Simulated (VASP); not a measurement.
Mg2Si (antifluorite) is relaxed at rising pressure, each step from the one before. Symmetry mostly holds the structure type, and other phases were not tried. The mesh follows the cell, and a change of mesh leaves a small step in the series.

Here is the system:

Mg2Si is taken in the cubic space group Fm-3m (No. 225), Pearson symbol cF12. Conventional cell: a = 6.360 Å, b = 6.360 Å, c = 6.360 Å, α = 90.00°, β = 90.00°, γ = 90.00°. Mg on 8c is surrounded by 4 Si at 2.754 Å (tetrahedral). Si on 4a is surrounded by 8 Mg at 2.754 Å (cubic). (Neighbours: up to the widest gap in distance over summed covalent radii, below 1.35, at either atom; cation-cation and far metal-metal contacts left out.)
(The calculation used a cell of 3 atoms; values per cell refer to that cell.)

Calculation: PBE GGA, VASP's PBE PAW potentials (set 64) (plane waves; VASP 6.6.1). Numerical set-up: 500 eV cut-off, Γ-centred meshes as listed, Gaussian smearing of 0.050 eV at 0 and 5 GPa and first-order Methfessel-Paxton smearing of 0.1 eV from 10 GPa on, potentials Mg Si.

```tsv
P (GPa)	V (Å³/atom)	H − H(0) (eV/atom)	space group	k-mesh
0	21.44	0.000	Fm-3m	6×6×6
5	19.82	0.642	Fm-3m	6×6×6
10	18.66	1.235	Fm-3m	9×9×9
20	17.03	2.346	Fm-3m	9×9×9
30	[?]	[?]	Fm-3m	9×9×9
45	[?]	[?]	Fm-3m	10×10×10
```

Some entries are withheld; supply them.

- 45, V (Å³/atom): 14.60
- 45, H − H(0) (eV/atom): 4.792
- 30, V (Å³/atom): 15.86
- 30, H − H(0) (eV/atom): 3.370

Pressures at which the relaxation failed are left out.

The compound is Mg2Si in the antifluorite structure.
